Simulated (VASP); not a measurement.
Level of theory: LDA (Ceperley-Alder, Perdew-Zunger), VASP's LDA PAW potentials (set 64) (plane waves; VASP).

Input for VASP

### KPOINTS
```
Automatic mesh
0
Gamma
11 11 11
0 0 0
```

### INCAR
```
SYSTEM = SnTe
PREC = Accurate
ENCUT = 500
EDIFF = 1E-6
NELM = 100
ALGO = Normal
LREAL = .FALSE.
LASPH = .TRUE.
ISMEAR = 1
SIGMA = 0.1
LMAXMIX = 4
LWAVE = .FALSE.
LCHARG = .FALSE.
IBRION = 2
ISIF = 3
NSW = 40
EDIFFG = -0.02
PSTRESS = 200
```

File POSCAR:
```
SnTe
1.0
  0.0000000000   2.8821570186   2.8821570186
  2.8821570186   0.0000000000   2.8821570186
  2.8821570186   2.8821570186   0.0000000000
Sn Te
1 1
Cart
  0.0000000000   0.0000000000   0.0000000000
  2.8821570186   2.8821570186   2.8821570186
```

POTCAR, in this order: Sn_d Te (LDA.64 set). Program: vasp_std.

The run wrote:

File OSZICAR:
```
       N       E                     dE             d eps       ncg     rms          rms(c)
DAV:   1     0.125612317732E+03    0.12561E+03   -0.97746E+03  1586   0.177E+03
DAV:   2     0.211404643646E+01   -0.12350E+03   -0.12126E+03  1658   0.391E+02
DAV:   3    -0.797876619856E+01   -0.10093E+02   -0.99017E+01  2084   0.982E+01
DAV:   4    -0.821649873118E+01   -0.23773E+00   -0.23753E+00  1754   0.165E+01
DAV:   5    -0.822700411299E+01   -0.10505E-01   -0.10505E-01  2350   0.335E+00    0.886E+00
DAV:   6    -0.819273689092E+01    0.34267E-01   -0.26169E-02  2080   0.164E+00    0.548E+00
DAV:   7    -0.817927180109E+01    0.13465E-01   -0.23257E-02  1952   0.123E+00    0.162E-01
DAV:   8    -0.817865419781E+01    0.61760E-03   -0.31429E-03  2046   0.613E-01    0.133E-01
DAV:   9    -0.817867600894E+01   -0.21811E-04   -0.25031E-04  1880   0.104E-01    0.714E-02
DAV:  10    -0.817867367319E+01    0.23358E-05   -0.79637E-06  1928   0.197E-02    0.323E-02
DAV:  11    -0.817867383565E+01   -0.16247E-06   -0.45904E-06  1766   0.113E-02
   1 F= -.22014114E+01 E0= -.22012953E+01  d E =-.220141E+01
```

OUTCAR:
```
------------------------ aborting loop because EDIFF is reached ----------------------------------------
  FORCE on cell =-STRESS in cart. coord.  units (eV):
  Direction    XX          YY          ZZ          XY          YZ          ZX
  --------------------------------------------------------------------------------------
  Total        5.9520830      5.9520830      5.9520830      0.0000000      0.0000000      0.0000000
  in kB      199.1574940    199.1574940    199.1574940      0.0000000      0.0000000      0.0000000
  external PRESSURE =      -0.8425060 kB  Pullay stress =     200.0000000 kB
  volume of cell :       47.88
      direct lattice vectors                 reciprocal lattice vectors
     0.000000000  2.882157019  2.882157019    -0.173481180  0.173481180  0.173481180
     2.882157019  0.000000000  2.882157019     0.173481180 -0.173481180  0.173481180
     2.882157019  2.882157019  0.000000000     0.173481180  0.173481180 -0.173481180
 POSITION                                       TOTAL-FORCE (eV/Angst)
 -----------------------------------------------------------------------------------
      0.00000      0.00000      0.00000        -0.000000     -0.000000      0.000000
      2.88216      2.88216      2.88216         0.000000      0.000000     -0.000000
 -----------------------------------------------------------------------------------
    total drift:                               -0.000000      0.000000      0.000000
  FREE ENERGIE OF THE ION-ELECTRON SYSTEM (eV)
  ---------------------------------------------------
  free  energy   TOTEN  =        -8.1786738357 eV

  energy  without entropy=       -8.1783255200  energy(sigma->0) =       -8.17855773
  enthalpy is  TOTEN    =        -2.2014114474 eV   P V=        5.9772623883

 reached required accuracy - stopping structural energy minimisation
```
(Selected blocks of OUTCAR.)

The compound is SnTe in the rock salt structure, which distorts at low temperature at ambient pressure. It was relaxed first under an external pressure of 20 GPa. Real SnTe has left the rock salt structure by this pressure; here symmetry holds it in place.
